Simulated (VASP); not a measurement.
Calculation: PBE GGA, VASP's PBE PAW potentials (set 64) (plane waves; VASP).

VASP input:

POSCAR:
```
SiC
1
   -0.0000000000     2.1896998039     2.1896998039
    2.1896998039     0.0000000000     2.1896998039
    2.1896998039     2.1896998039     0.0000000000
Si C
1 1
Direct
  0.0171256352  -0.0171256352   0.0171256352
  0.2500000000   0.2500000000   0.2500000000
```

INCAR:
```
ALGO=Normal
EDIFF=1E-7
ENCUT=600
GGA=PE
ISIF=2
ISMEAR=0
LASPH=.TRUE.
LCHARG=.FALSE.
LREAL=.FALSE.
LWAVE=.FALSE.
NELM=100
PREC=Accurate
SIGMA=0.05
SYSTEM=SiC
```

KPOINTS:
```
Automatic mesh
0
G
  10 10 10
```

POTCAR, in this order: Si C (PBE.64 set). Program: vasp_std.

### Question
What does the run give for the energy per atom (σ→0), largest force, band gap (on the k-mesh)?

### Answer

```json
{
  "energy per atom (σ→0)": "-7.505 eV/atom",
  "band gap (on the k-mesh)": "1.02 eV",
  "largest_force": "0.02690 Ha/bohr"
}
```

File OSZICAR:
```
...
DAV:   7    -0.150175246368E+02    0.49856E-01   -0.32668E-01  4312   0.410E+00    0.175E+00
DAV:   8    -0.150097158925E+02    0.78087E-02   -0.18917E-02  2824   0.127E+00    0.166E-01
DAV:   9    -0.150100053964E+02   -0.28950E-03   -0.86695E-04  4384   0.254E-01    0.104E-01
DAV:  10    -0.150101160190E+02   -0.11062E-03   -0.21891E-04  3776   0.117E-01    0.228E-02
DAV:  11    -0.150101173780E+02   -0.13589E-05   -0.39648E-05  3504   0.398E-02    0.612E-03
DAV:  12    -0.150101176047E+02   -0.22676E-06   -0.14743E-06  3432   0.102E-02    0.120E-03
DAV:  13    -0.150101176902E+02   -0.85456E-07   -0.96229E-08  2736   0.293E-03
   1 F= -.15010118E+02 E0= -.15010118E+02  d E =-.165394E-15
```

The compound is SiC in the zinc blende structure. This cell was strained or had an atom moved on purpose.
